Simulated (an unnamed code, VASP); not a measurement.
## Li2Nb: VASP beside the unnamed code

INCAR

```
SYSTEM = Li2Nb
  ALGO = Normal
  EDIFF = 1E-6
  EDIFFG = -0.04
  ENCUT = 600
  GGA = PE
  IBRION = 2
  ISIF = 3
  ISMEAR = 0
  LASPH = .TRUE.
  LCHARG = .FALSE.
  LREAL = .FALSE.
  LWAVE = .FALSE.
  NELM = 60
  NSW = 90
  PREC = Accurate
  SIGMA = 0.1
```

The input KPOINTS:

```
k-points
0
G
  6 6 6
  0 0 0
```

Contents of POSCAR:

```
Li2Nb
1.0
    4.2546082300      0.0000000000      0.0000000000
   -2.1273041100      3.6845988100      0.0000000000
    0.0000000000      0.0000000000      2.7114028800
Li Nb
2 1
Direct
    0.3333333300      0.6666666700      0.5000000000
    0.6666666700      0.3333333300      0.5000000000
    0.0000000000      0.0000000000      0.0000000000
```

Input for the unnamed code:

```yaml
crystal:
  lattice:
    - [4.25460823, 0.0, 0.0]
    - [-2.12730411, 3.68459881, 0.0]
    - [0.0, 0.0, 2.71140288]
  atoms:
    - { symbol: Li, position: [0.33333333, 0.66666667, 0.5] }
    - { symbol: Li, position: [0.66666667, 0.33333333, 0.5] }
    - { symbol: Nb, position: [0.0, 0.0, 0.0] }
basis:
  ecutwfc: 420
kpoints:
  mp_grid: { grid: [6, 6, 6] }
hamiltonian:
  xc: pbe
scf:
  occupations: { method: gaussian, width: 0.1 }
  lower_state_search: "off"
output:
  forces: true
  stress: true
  eigenvalues: true
relax:
  adjacent_minimum: "off"
  f_tol: 0.04
  max_steps: 70
  cell: { stress_tol: 0.4 }
```

Change from the starting cell: species swapped into the Li2Pd type (P6/mmm, No. 191).

Alike in both runs: task relaxation of cell and atoms; functional PBE; k mesh 6 × 6 × 6; occupations gaussian, width 0.1 eV; no spin polarisation.

```csv
,VASP,unnamed code
version,VASP 6.6.1,unnamed code
potentials or method,"VASP PAW PBE potentials, release 64 (Li_sv, Nb_sv)","scalar-relativistic, plane waves, PAW"
plane-wave cutoff (eV),600,420
valence electrons in the cell,19,19
```

|  | VASP | unnamed code | unnamed code less VASP |
| --- | --- | --- | --- |
| gap on the k mesh at the Fermi level, each at its own relaxed structure (eV) | none | none | - |
| relaxed volume (Å³/atom) | 16.58 | 16.72 | +0.133 |
| relaxed cell length with the largest relative difference (Å) | 4.728 | 4.747 | +0.0189 |
| energy change over the relaxation (meV/atom) | -113 | -115 | -2.2 |

A gap of «none» marks a metal or a gap that the smearing closes.

Caveats: the k mesh is coarse (spacing up to 0.39 Å⁻¹), so the values aren't converged; the cutoff is under 1.25 times the usual one of these potentials, so pressure, stress and relaxed cells hold a basis-set (Pulay) error (VASP); the volume moved by over 15 % (VASP).

Run times:

- unnamed code: 5.3 s of wall time on 1 thread of an Intel Xeon 6975P-C (Granite Rapids), started by `dft run input.yaml --threads 1 --pin off --max-ram 2048MiB --backend cpu --events-out ev --progress --plain --runs-dir out`.

Each run was timed once on a shared host, so it is rough. The unnamed code's time covers its whole relaxation, of 7 steps. The unnamed code was a development build. These times show the scale of the cost.
